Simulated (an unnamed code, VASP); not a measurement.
# In2S: VASP beside the unnamed code

One calculation is typed for both programs; each brings its own data sets. How far apart do they land? The cell is generated by rule, not measured, and may not be a known phase. The cell is taken from a series of runs on this material, whose earlier steps may have relaxed, scaled, displaced or heated it; both programs get it as it stands.

Program: the unnamed code. Level of theory: plane waves, with VASP 6.6.1 beside it; PBEsol. Results are calculated unless marked as measured.

The structure was built from a prototype and need not be the compound's stable phase.

### Step 1. The starting structure

It takes space group P2_1/m (No. 11, monoclinic). Conventional cell: a = 4.934 Å, b = 6.978 Å, c = 4.934 Å, α = 90.00°, β = 90.00°, γ = 90.00°. Nearest to S lie 8 In at 2.98 to 3.07 Å. Nearest to In lie 4 S at 2.98 to 3.07 Å. Farther neighbours and most contacts between anions are not listed.

Coordinates:

```xyz
6
Lattice="0.0000 -3.4891 -3.4891 0.0000 3.4891 -3.4891 6.9781 0.0000 0.0000" Properties=species:S:1:pos:R:3 pbc="T T T"
S     3.4891    0.0128   -3.5680
S     0.0000   -0.0128   -6.8992
In    5.2336    1.7344   -1.7429
In    1.7445   -1.7344   -1.7462
In    1.7445    1.7344   -1.7429
In    5.2336   -1.7344   -1.7462
```

### Step 2. VASP: single point, PBEsol, pair 1

With cell and atoms fixed, the geometry can't cause a difference; cores, projectors, grids and the points listed under the comparison can.

Lines of VASP's logs that name or quote its potential files are left out.

INCAR reads:

```
SYSTEM = In2S
PREC = Accurate
ENCUT = 500
EDIFF = 1E-06
NELM = 120
ISMEAR = 1
SIGMA = 0.15
LREAL = .FALSE.
ALGO = Normal
GGA = PS
NBANDS = 39
LORBIT = 11
LWAVE = .FALSE.
LCHARG = .FALSE.
ISIF = 2
LASPH = .TRUE.
GGA_COMPAT = .FALSE.
KPAR = 2
```

POSCAR reads:

```
In2S
1.0
    0.0000000000     -3.4890740757     -3.4890740757
    0.0000000000      3.4890740757     -3.4890740757
    6.9781481514      0.0000000000      0.0000000000
S In
2 4
Direct
    0.5094787374      0.5131535782      0.5000000000
    0.9905212626      0.9868464218      0.0000000000
    0.0012171950      0.4983109070      0.7500000000
    0.4987828050      0.0016890930      0.2500000000
    0.0012171950      0.4983109070      0.2500000000
    0.4987828050      0.0016890930      0.7500000000
```

KPOINTS reads:

```
Automatic mesh
0
Gamma
6 6 6
0 0 0
```

PAW data sets: S and In_d (PBE family, release 64).

The run is started by

```bash
> mpirun -np 2 vasp_std
```

Numbers of over 12 decimals in the logs are rounded to 6 here.

The program printed:

```text
[banner, memory and clock lines left out]
running    2 mpi-ranks, on    1 nodes
 distrk:  each k-point on    1 cores,    2 groups
 distr:  one band on    1 cores,    1 groups

 POSCAR found type information on POSCAR S In
 POSCAR found :  2 types and       6 ions
|                                                                             |
|               ----> ADVICE to this user running VASP <----                  |
|                                                                             |
|     You enforced a specific xc type in the INCAR file but a different       |
|     [... a line on the potential file left out ...]
|     I HOPE YOU KNOW WHAT YOU ARE DOING!                                     |
|                                                                             |

 LDA part: xc-table for (Slater+PW92), standard interpolation
 POSCAR, INCAR and KPOINTS ok, starting setup
 FFT: planning ... GRIDC
 FFT: planning ... GRID_SOFT
 FFT: planning ... GRID
 WAVECAR not read
 entering main loop
       N       E                     dE             d eps       ncg     rms          rms(c)
DAV:   1     0.625556606271E+03    0.62556E+03   -0.28995E+04  6240   0.193E+03
DAV:   2     0.620299018323E+02   -0.56353E+03   -0.55025E+03  6240   0.492E+02
DAV:   3    -0.164744351171E+02   -0.78504E+02   -0.74458E+02  7880   0.191E+02
DAV:   4    -0.214242435057E+02   -0.49498E+01   -0.48510E+01  7459   0.471E+01
DAV:   5    -0.216194746929E+02   -0.19523E+00   -0.19515E+00  8350   0.887E+00    0.107E+01
DAV:   6    -0.207213867597E+02    0.89809E+00   -0.17368E+00  8345   0.137E+01    0.688E+00
DAV:   7    -0.207537206500E+02   -0.32334E-01   -0.59097E-01  7426   0.279E+00    0.230E+00
DAV:   8    -0.207433655519E+02    0.10355E-01   -0.55767E-02  9209   0.142E+00    0.661E-01
DAV:   9    -0.207406730800E+02    0.26925E-02   -0.10613E-02  8945   0.710E-01    0.217E-01
DAV:  10    -0.207408913759E+02   -0.21830E-03   -0.13227E-03  8460   0.357E-01    0.735E-02
DAV:  11    -0.207409450841E+02   -0.53708E-04   -0.42508E-04  7984   0.120E-01    0.422E-02
DAV:  12    -0.207409684627E+02   -0.23379E-04   -0.12045E-04  9244   0.511E-02    0.218E-02
DAV:  13    -0.207409661436E+02    0.23191E-05   -0.20915E-05  8573   0.391E-02    0.742E-03
DAV:  14    -0.207409670280E+02   -0.88441E-06   -0.31040E-06  5979   0.110E-02
   1 F= -.20740967E+02 E0= -.20740880E+02  d E =-.262501E-03
```

OUTCAR, selected parts (step 2):

```text
ion  position               nearest neighbor table
   1  0.509  0.513  0.500-   4 2.98   6 2.98   5 2.99   3 2.99   3 3.06   5 3.06   4 3.07   6 3.07

  LATTYP: Found a simple tetragonal cell.
 ALAT       =     4.9342958780
 C/A-ratio  =     1.4142135624

 Subroutine GETGRP returns: Found  4 space group operations
 (whereof  2 operations were pure point group operations)

The static configuration has the point symmetry C_1h.
 The point group associated with its full space group is C_2h.

 Found     80 irreducible k-points:

   k-points           NKPTS =     80   k-points in BZ     NKDIM =     80   number of bands    NBANDS=     39

   dimension x,y,z NGX =    36 NGY =   36 NGZ =   54
   dimension x,y,z NGXF=    72 NGYF=   72 NGZF=  108

   ENCUT  =  500.0 eV  36.75 Ry    6.06 a.u.   9.00  9.00 12.72*2*pi/ulx,y,z

   NELECT =      64.0000    total number of electrons

 k-points in reciprocal lattice and weights: Automatic mesh
   0.00000000  0.00000000  0.00000000       0.005
   0.16666667  0.00000000  0.00000000       0.009
   0.00000000  0.16666667  0.00000000       0.009
   0.33333333  0.00000000  0.00000000       0.009
   0.00000000  0.33333333  0.00000000       0.009
   0.50000000  0.00000000  0.00000000       0.005
   0.00000000  0.50000000  0.00000000       0.005
   0.16666667  0.16666667  0.00000000       0.009
  -0.16666667  0.16666667  0.00000000       0.009
[...]
-0.33333333  0.50000000  0.50000000       0.009
   0.50000000  0.50000000  0.50000000       0.005

 average (electrostatic) potential at core
       1 -86.5780       2 -86.5780       3 -95.6689       4 -95.6689       5 -95.6689
       6 -95.6689

 E-fermi :   5.3838

 k-point     1 :       0.0000    0.0000    0.0000
  band No.  band energies     occupation
    ...
     28       2.4745      2.00000
     29       2.4831      2.00000
     30       2.5688      2.00000
     31       4.1728      2.00000
     32       4.5086      2.00000
     33       5.6784     -0.01793
     34       5.8716     -0.00004
     35       5.8825     -0.00003
     36       6.2155     -0.00000
     37       8.4420      0.00000
    ...

 k-point     2 :       0.1667    0.0000    0.0000
  band No.  band energies     occupation
    ...
     28       2.3680      2.00000
     29       2.6250      2.00000
     30       2.9059      2.00000
     31       3.8575      2.00000
     32       4.7243      2.00000
     33       5.6340     -0.03995
     34       6.1309     -0.00000
     35       6.1746     -0.00000
     36       7.0968     -0.00000
     37       7.8411     -0.00000
    ...

 k-point     3 :       0.0000    0.1667    0.0000
  band No.  band energies     occupation
    ...
     28       2.3942      2.00000
     29       2.5940      2.00000
     30       2.9103      2.00000
     31       3.8473      2.00000
     32       4.7273      2.00000
     33       5.6674     -0.02243
     34       6.1284     -0.00000
     35       6.1379     -0.00000
     36       7.1094     -0.00000
     37       7.8479     -0.00000
    ...

  Total       -0.1319805      0.0525631      0.0986628      0.0000000     -0.0111666      0.0000000
  in kB       -1.2446001      0.4956793      0.9304082      0.0000000     -0.1053033      0.0000000
  external PRESSURE =       0.0604958 kB  Pullay stress =       0.0000000 kB

  energy-cutoff  :      500.00
  volume of cell :      169.90
      direct lattice vectors                 reciprocal lattice vectors
     0.000000000 -3.489074076 -3.489074076     0.000000000 -0.143304495 -0.143304495
     0.000000000  3.489074076 -3.489074076     0.000000000  0.143304495 -0.143304495
     6.978148151  0.000000000  0.000000000     0.143304495  0.000000000  0.000000000

 POSITION                                       TOTAL-FORCE (eV/Angst)
 -----------------------------------------------------------------------------------
      3.48907      0.01282     -3.56804         0.000000      0.021079     -0.148778
      0.00000     -0.01282     -6.89918         0.000000     -0.021079      0.148778
      5.23361      1.73440     -1.74289        -0.002360     -0.074317      0.012213
      1.74454     -1.73440     -1.74618        -0.002360      0.074317     -0.012213
      1.74454      1.73440     -1.74289         0.002360     -0.074317      0.012213
      5.23361     -1.73440     -1.74618         0.002360      0.074317     -0.012213
 -----------------------------------------------------------------------------------
    total drift:                               -0.000000     -0.000000      0.000000

  FREE ENERGIE OF THE ION-ELECTRON SYSTEM (eV)
  ---------------------------------------------------
  free  energy   TOTEN  =       -20.7409670280 eV

  energy  without entropy=      -20.7407045270  energy(sigma->0) =      -20.74087953

 total charge
# of ion       s       p       d       tot
------------------------------------------
    1        1.393   2.205   0.000   3.598
    2        1.393   2.205   0.000   3.598
    3        1.102   0.326   9.851  11.279
    4        1.102   0.326   9.851  11.279
    5        1.102   0.326   9.851  11.279
    6        1.102   0.326   9.851  11.279
--------------------------------------------------
tot          7.195   5.713  39.402  52.311

[... 3 further parts left out ...]
```

The run ends at a pressure of 0.01 GPa, with forces up to 0.15 eV/Å.

### Step 3. The unnamed code: single point, PBEsol, pair 1

The unnamed code runs on its default PAW (the set named soft_2) files.

The same cell, functional, mesh and smearing now go to the unnamed code, which takes its cutoff from its data sets.

input.yaml reads:

```yaml
crystal:
  lattice:
    - [0.0, -3.4890740757, -3.4890740757]
    - [0.0, 3.4890740757, -3.4890740757]
    - [6.9781481514, 0.0, 0.0]
  atoms:
    - { symbol: S, position: [0.5094787374, 0.5131535782, 0.5] }
    - { symbol: S, position: [-0.0094787374, -0.0131535782, 0.0] }
    - { symbol: In, position: [0.001217195, 0.498310907, 0.75] }
    - { symbol: In, position: [0.498782805, 0.001689093, 0.25] }
    - { symbol: In, position: [1.001217195, 0.498310907, 0.25] }
    - { symbol: In, position: [0.498782805, 0.001689093, 0.75] }
kpoints:
  mp_grid: { grid: [6, 6, 6] }
hamiltonian:
  xc: pbesol
scf:
  occupations: { method: methfessel_paxton, width: 0.15 }
output:
  forces: true
  stress: true
  eigenvalues: true
```

The run is started by

```bash
> dft run input.yaml --threads 4 --pin off --max-ram 7168MiB --backend cpu --events-out ev --progress --plain --runs-dir out
```

The program printed:

```text
Engine: dft, x86_64-unknown-linux-gnu
Pseudopotentials: kind: paw
Pseudopotential: S, paw, valence charge 6, recommended cutoff 420 eV (normal), S.paw
Pseudopotential: In, paw, valence charge 13, recommended cutoff 420 eV (normal), In.paw
Functional definition: PBEsol
  exchange = pbesol_x
  correlation = pbesol_c
Crystal: 6 atoms, lattice volume = 169.899 Å³
Basis set: ecut = 420 eV, 3299 PW (Γ), exchange–correlation on 72×72×96 points (8 copies of the dense FFT grid, shifted against one another)
Bands: 39, of which v1, the nominal top of the filled ones, is band 32 counted from 1 (31 counted from 0)
Symmetry: 4 space group operations
Space group: P21/m (ITA 11), of the structure as read, at distance tolerance 5.5e-5 Å
k-points: 80 of 216
Non-local potential: S, projectors of the file, l = 0: 2, l = 1: 2, l = 2: 2
Non-local potential: In, projectors of the file, l = 0: 2, l = 1: 2, l = 2: 2, l = 3: 2
PAW form: soft (Blöchl's): semilocal exchange-correlation on the pseudo side does not see the compensation charge
PAW frozen core: S, regenerated for the run's functional, and the local potential with it (the file was generated under x = pbe(κ = 0.804, μ = 0.219515), c = pbe(β = 0.066725))
PAW frozen core: In, regenerated for the run's functional, and the local potential with it (the file was generated under x = pbe(κ = 0.804, μ = 0.219515), c = pbe(β = 0.066725))
PAW one-centre angular grid: S, 110 points (default); XC on 64 Gauss nodes
PAW one-centre angular grid: In, 590 points (default); XC on 64 Gauss nodes
Initial density: superposition of atomic densities (neutral atoms: chi_scale 0, normalization atom), corrected by the library's trained network
Initial wavefunctions: pseudopotential atomic-orbital guess
Functional: x = pbesol(κ = 0.804, μ = 0.123457), c = pbesol(β = 0.046)
SCF iter   1: F=—  HF=-23871.493664 eV  |F-HF|=—  |Δ(HF+E_count)|=         —  Δρ=3.97e-3  dr2=4.62e-2  ethr=1.77e-3  ⟨swp⟩=6.4  Hψ=12286  notcnv=0
preconditioner: auto → LDOS  [metal: Δε(μ)=0.006 eV  Ē_g=12.986 eV  σ=0.150 eV  W_gap=0.03  n_scr=36 (ndim 8)  ℏωp=22.8 eV  f_vac=0.035  D(μ)=1.26/eV (n_scr^D=2)  β→1.0]
SCF iter   2: F=—  HF=-23871.484274 eV  |F-HF|=—  |Δ(HF+E_count)|=   9.39e-3  S|Δr|=    0.00e0  Δρ=2.45e-3  dr2=1.70e-2  ethr=7.21e-5  ⟨swp⟩=2.1  Hψ=6297  notcnv=0
SCF iter   3: F=—  HF=-23871.479144 eV  |F-HF|=—  |Δ(HF+E_count)|=   5.13e-3  S|Δr|=    0.00e0  Δρ=4.13e-4  dr2=2.22e-4  ethr=2.65e-5  ⟨swp⟩=2.0  Hψ=5553  notcnv=0
SCF iter   4: F=—  HF=-23871.479135 eV  |F-HF|=—  |Δ(HF+E_count)|=   9.07e-6  S|Δr|=    0.00e0  Δρ=1.62e-4  dr2=6.42e-5  ethr=3.47e-7  ⟨swp⟩=2.0  Hψ=5579  notcnv=0
SCF iter   5: F=—  HF=-23871.479138 eV  |F-HF|=—  |Δ(HF+E_count)|=   2.48e-6  S|Δr|=    0.00e0  Δρ=3.59e-5  dr2=2.76e-6  ethr=1.00e-7  ⟨swp⟩=2.0  Hψ=5558  notcnv=0
SCF iter   6: F=—  HF=-23871.479137 eV  |F-HF|=—  |Δ(HF+E_count)|=   7.51e-7  S|Δr|=    0.00e0  Δρ=1.14e-5  dr2=3.33e-7  ethr=4.31e-9  ⟨swp⟩=2.0  Hψ=5558  notcnv=0
SCF iter   7: F=-23871.479137 eV  HF=-23871.479137 eV  |F-HF|=8.40e-9  |Δ(HF+E_count)|=  5.89e-10  S|Δr|=    0.00e0  Δρ=2.97e-6  dr2=1.33e-8  ethr=1.56e-10  ⟨swp⟩=9.1  Hψ=13304  notcnv=0
SCF 1 converged in 7 iterations: F = -23871.479137 eV  dr2 = 1.33e-8
  greatest PAW one-centre occupation: 0.983 electrons in one spin orbital (limit 2), on the In atom at site 5 (counted from 0), in its partial waves of l = 2
SCF converged after 7 iterations
Stability not checked: this state was not tested for a lower state beside it, because cold or Methfessel-Paxton smearing, or corrected tetrahedra, fill the levels in a way that the test cannot read (fill_not_monotonic; see scf.lower_state_search)
Free energy (F): -23871.479137 eV
Harris-Foulkes:  -23871.479137 eV  (|F-HF|=8.40e-9)
Internal energy: -23871.478899 eV  (E = F + TS)
E sigma→0 (E₀):  -23871.479077 eV
Entropy (-TS):   -0.000238 eV (-0.040 meV/atom)
Fermi energy:    7.362273 eV
Step filling:    the computed levels leave a gap of 0.0067 eV = 0.0 smearing widths at the electron count; against every level under it full and every level over it empty, smearing changes F+E_penalty+E_count by -0.608 meV and its σ→0 estimate by -0.549 meV
--- Per-component energies (eV) ---
  E_band       = -230.564281
  E_kinetic    = 1170.360616
  E_local      = -5282.306247  (includes V_loc(G=0)·N_el)
  E_nonlocal   = 1527.517468
  E_hartree    = 2059.884320
  E_xc         = -1047.729520
  E_vxc        = -574.531859  (∫ρ·V_xc dr)
  E_paw        = -17485.907137  (= ΣΔE_a)
  E_vpaw       = -1191.381179  (= ΣTr[D̂ρ^β])
  E_aug_tail   = 0.000104  (compensation charges beyond the density's cutoff)
  E_ewald      = -4814.366012
  E_core_change = 1.067509  (= ΣΔE_core)
  E_smearing   = -0.000238  (= −TS)
  E_closure    = -0.000000  (closes the sum)
  Σ components = -23871.479137   (vs F -23871.479137, Δ=0.00e0)
--- Forces (eV/Å), atoms counted from 1 ---
  atom   1  S      0.00000000     0.02141779    -0.15130112
  atom   2  S      0.00000000    -0.02141779     0.15130112
  atom   3  In    -0.00234641    -0.07247023     0.01193319
  atom   4  In    -0.00234641     0.07247023    -0.01193319
  atom   5  In     0.00234641    -0.07247023     0.01193319
  atom   6  In     0.00234641     0.07247023    -0.01193319
  max |Σ_I F_I| component: 4.34e-19 eV/Å
--- Stress (GPa, compression-positive) ---
       -0.119629       0.000000       0.000000
        0.000000       0.053654      -0.010478
        0.000000      -0.010478       0.099380
  P = ⅓ Tr σ = 0.0111 GPa (0.111 kbar)
--- Band table (eV; the first three rows and the last of 80) ---
  k-point 0: bands = [... 28 lower, 4.4623, 4.5477, 6.1515, 6.4900, 7.6549, 7.8486, 7.8595, 8.1944, ... 3 higher]
  k-point 1: bands = [... 28 lower, 4.4551, 4.6364, 5.9646, 6.1416, 7.7886, 8.0091, 8.2246, 8.5748, ... 3 higher]
  k-point 2: bands = [... 28 lower, 4.3666, 5.0758, 5.2453, 5.9875, 8.1768, 8.4024, 8.4700, 9.5337, ... 3 higher]
  k-point 79: bands = [... 28 lower, 6.5305, 6.5305, 6.5640, 6.5640, 7.7160, 7.7160, 8.2009, 8.2009, ... 3 higher]
```

It took 5.2 s on 4 threads of Intel Xeon 6975P-C (Granite Rapids), shared host.

The run ends at a pressure of 0.01 GPa, with forces up to 0.15 eV/Å.

### Step 4. Comparison

Known differences besides the potentials themselves: the cutoff is 420 eV in the unnamed code and 500 eV in VASP; the unnamed code makes its cores anew for this functional, VASP keeps those of its PBE data sets. Total energies have different zeros and are not compared.

Compared:

| quantity | unnamed code | VASP | difference |
| --- | --- | --- | --- |
| pressure (GPa) | 0.01 | 0.01 | +0.01 |

Forces (eV/Å; atoms numbered as in POSCAR):

| atom | unnamed code x, y, z | VASP x, y, z |
| --- | --- | --- |
| S1 | 0.000, 0.021, -0.151 | 0.000, 0.021, -0.149 |
| S2 | 0.000, -0.021, 0.151 | 0.000, -0.021, 0.149 |
| In3 | -0.002, -0.072, 0.012 | -0.002, -0.074, 0.012 |
| In4 | -0.002, 0.072, -0.012 | -0.002, 0.074, -0.012 |
| In5 | 0.002, -0.072, 0.012 | 0.002, -0.074, 0.012 |
| In6 | 0.002, 0.072, -0.012 | 0.002, 0.074, -0.012 |

The forces differ by 1.2 meV/Å r.m.s., which is 2.0 % of the r.m.s. force of 0.061 eV/Å (both taken over all components).

### Step 5. The unnamed code: single point, PBEsol, pair 2

A single point takes one fixed geometry, so differences don't come from the geometry; what else differs is listed under the comparison.

The cell is taken from a series of runs on this material, whose earlier steps may have relaxed, scaled, displaced or heated it; both programs get it as it stands.

input.yaml, the sections that differ from step 3:

```yaml
crystal:
  lattice:
    - [0.0, -3.4890740757, -3.4890740757]
    - [0.0, 3.4890740757, -3.4890740757]
    - [6.9781481514, 0.0, 0.0]
  atoms:
    - { symbol: S, position: [0.5165877905, 0.5230187619, 0.5] }
    - { symbol: S, position: [-0.0165877905, -0.0230187619, 0.0] }
    - { symbol: In, position: [0.0021300912, 0.4970440872, 0.75] }
    - { symbol: In, position: [0.4978699088, 0.0029559128, 0.25] }
    - { symbol: In, position: [1.0021300912, 0.4970440872, 0.25] }
    - { symbol: In, position: [0.4978699088, 0.0029559128, 0.75] }
# kpoints, hamiltonian, scf, output: as in step 3
```

The program printed:

```text
[...]
Crystal: 6 atoms, lattice volume = 169.899 Å³
Basis set: ecut = 420 eV, 3299 PW (Γ), exchange–correlation on 72×72×96 points (8 copies of the dense FFT grid, shifted against one another)
Bands: 39, of which v1, the nominal top of the filled ones, is band 32 counted from 1 (31 counted from 0)
Symmetry: 4 space group operations
[...]
k-points: 80 of 216
[...]
k-point 0: bands = [... 28 lower, 4.4649, 4.6805, 6.1583, 6.4784, 7.4725, 7.8199, 7.8596, 8.4023, ... 3 higher]
  k-point 1: bands = [... 28 lower, 4.5994, 4.6301, 5.9580, 6.1247, 7.6499, 8.0104, 8.4089, 8.5388, ... 3 higher]
  k-point 2: bands = [... 28 lower, 4.5066, 5.0631, 5.2556, 5.9515, 8.1337, 8.4049, 8.5731, 9.4836, ... 3 higher]
  k-point 79: bands = [... 28 lower, 6.4601, 6.4601, 6.5572, 6.5572, 7.7102, 7.7102, 8.2765, 8.2765, ... 3 higher]
[key lines of the parts left out:]
SCF converged after 8 iterations
Free energy (F): -23871.506654 eV
Fermi energy:    7.339007 eV
P = ⅓ Tr σ = -0.0351 GPa (-0.351 kbar)
```

Run time: 6.3 s. Hardware: 4 threads of Intel Xeon 6975P-C (Granite Rapids), shared host.

The run ends at a pressure of -0.04 GPa, with forces up to 0.25 eV/Å.

(Continued in part 2 of 2.)

[Lines on the potential files, build, host, timing and source positions are cut from VASP's logs without a mark.]

[Logs are printed without paths, hosts, clocks, repeated set-up lines and the standing remarks that a program may print on its own settings, such as how far it seeks lower states.]

[Hosts, paths, dates, database ids (printed as entryN), source tags and the programs' standing remarks are cut or masked in the printed files.]

[VASP runs that did not converge can be left out without a line of their own.]
